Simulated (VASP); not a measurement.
Collinear spin orders of CoF₂ (space group P4_2/mnm), each at its own relaxed geometry (the ferromagnetic order's cell is shown).

```yaml
crystal:
  lattice:
    - [4.64527, 0.00000, 0.00000]
    - [0.00000, 4.64527, 0.00000]
    - [0.00000, 0.00000, 3.20329]
  atoms:
    - { symbol: Co, position: [0.00000, 0.00000, 0.00000] }
    - { symbol: Co, position: [0.50000, 0.50000, 0.50000] }
    - { symbol: F, position: [0.30396, 0.30396, 0.00000] }
    - { symbol: F, position: [0.69604, 0.69604, 0.00000] }
    - { symbol: F, position: [0.19604, 0.80396, 0.50000] }
    - { symbol: F, position: [0.80396, 0.19604, 0.50000] }
```

Computed with r2SCAN meta-GGA, VASP's PBE PAW potentials (set 64) (plane waves; VASP). Numerical set-up: 520 eV cut-off, 6×6×8 Γ-centred mesh, Gaussian smearing of 0.050 eV, potentials Co F.

The run has a spin-polarised start. The meshes of the compared runs differ, so the energy difference between the orders is approximate.

### Question
Which of these orders lies lowest, and by how much: moments of sites 2 reversed; ferromagnetic?

### Answer
The order «moments of sites 2 reversed» lies lowest, by 5.6 meV/atom.
```
order                        energy over the lowest (meV/atom)  largest site moment (μB)
---------------------------  ---------------------------------  ------------------------
moments of sites 2 reversed                                0.0                      2.74
ferromagnetic                                              5.6                      2.77
```

The structure comes from a computed database's CoF2 entry (P4_2/mnm); how it stands against other phases isn't given here. It was relaxed first.
